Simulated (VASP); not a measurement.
## NbSeS: single point with PBE+D3(BJ)

The system is NbSeS, a slab with vacuum.

```xyz
3
Lattice="3.7457 0.0000 0.0000 -1.8729 3.2439 0.0000 0.0000 0.0000 32.0000" Properties=species:S:1:pos:R:3 pbc="T T T"
Nb    0.0000    0.0000   16.0000
S     0.0000    2.1626   17.5885
Se    1.8729    1.0813   14.4115
```

The cell was built by a generator and needn't be a form met in nature.

```json
{
  "Program": "VASP 6.6.1",
  "Task": "single point",
  "Functional": "PBE",
  "Dispersion": "D3(BJ)",
  "Potentials or basis": "VASP PAW PBE potentials, release 64 (Nb_sv, S, Se)",
  "Cutoff": "520 eV",
  "k mesh": "6 × 6 × 1",
  "Occupations": "gaussian, width 0.1 eV",
  "Spin": "no spin polarisation",
  "Dipole correction": "yes",
  "Further INCAR settings": "ALGO = Normal; EDIFF = 1e-07; NBANDS = 20"
}
```

| Item | Value |
| --- | --- |
| Largest force | 2.061 eV/Å |
| Band gap on the k mesh | none (metal or under the smearing width) |
| Dispersion energy per atom | -0.261 eV |
| Work function of the upper face | 5.61 eV |
| Work function of the lower face | 4.96 eV |

Forces on the atoms (eV/Å):
```
Nb   0.000  0.000  1.473
S    0.000  0.000 -2.061
Se   0.000  0.000  0.588
```

Levels at points of the mesh, in eV from the Fermi level:
| k point | band 10 | band 11 | band 12 | band 13 | band 14 | band 15 | band 16 | band 17 |
| --- | --- | --- | --- | --- | --- | --- | --- | --- |
| (0.00, 0.00, 0.00) | -1.76 | -0.70 | -0.70 | -0.20 | -0.20 | 0.41 | 3.00 | 3.00 |
| (0.50, 0.00, 0.00) | -3.14 | -2.16 | -1.69 | -0.63 | 0.92 | 1.35 | 3.15 | 3.59 |

Run time: 110 s on 1 thread of Intel(R) Xeon(R) Platinum 8488C (Sapphire Rapids), with other jobs on the host, peak memory 0.48 GiB.
